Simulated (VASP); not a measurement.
Here is a VASP 6.6.1 calculation.

INCAR

```
PREC = Accurate
ENCUT = 520
EDIFF = 1E-6
ISMEAR = 0
SIGMA = 0.05
LREAL = F
LASPH = T
NELM = 120
ALGO = Normal
ISIF = 2
LWAVE = F
LCHARG = T
ISPIN = 2
MAGMOM = 3 0
LORBIT = 11
NUPDOWN = 4
LMAXMIX = 6
LDAU = T
LDAUTYPE = 2
LDAUL = 3 -1
LDAUU = 7 0
LDAUJ = 0 0
LDAUPRINT = 1
GGA = PS
LELF = T
LVHAR = T
```

Contents of KPOINTS:

```
Automatic mesh
0
Gamma
  7 7 7
```

POSCAR

```
ErO
1.0
    2.7442915000      0.0000000000      0.0000000000
    0.0000000000      2.7442915000      0.0000000000
    0.0000000000      0.0000000000      2.7442915000
Er O
1 1
Direct
    0.0000000000      0.0000000000      0.0000000000
    0.5000000000      0.5000000000      0.5000000000
```

Potentials or basis: VASP PAW PBE potentials, release 64 (Er, O).

Run with:

```sh
$ cat potpaw_PBE.64/Er/POTCAR potpaw_PBE.64/O/POTCAR > POTCAR
$ mpirun -np 1 vasp_std > vasp.out
```

Q: Estimate the pressure.

A: 49.2 GPa.

Eigenvalues of the final occupation matrices:
```
    site  spin  trace                         eigenvalues
site 1 f     1   7.01  1.00 1.00 1.00 1.00 1.00 1.00 1.01
site 1 f     2   4.01  0.01 0.01 0.01 0.99 0.99 0.99 1.01
```

Caveat: the magnetic or orbital state may not be the lowest; the pressure on the cell as given is tens of GPa; the PAW data sets were made with another functional, which shifts forces and pressure a little; spin-orbit coupling is left out, which moves the levels of the heavy elements; the total moment is fixed, so each spin has its own Fermi level. The state reached can hang on the start; a lower one may exist.

Time and hardware: the PBEsol+U single point behind this (2 atoms in its input) took 31 s (wall time) on one MPI rank of Intel Xeon 6975P-C (Granite Rapids). The host was shared, so the time is rough.
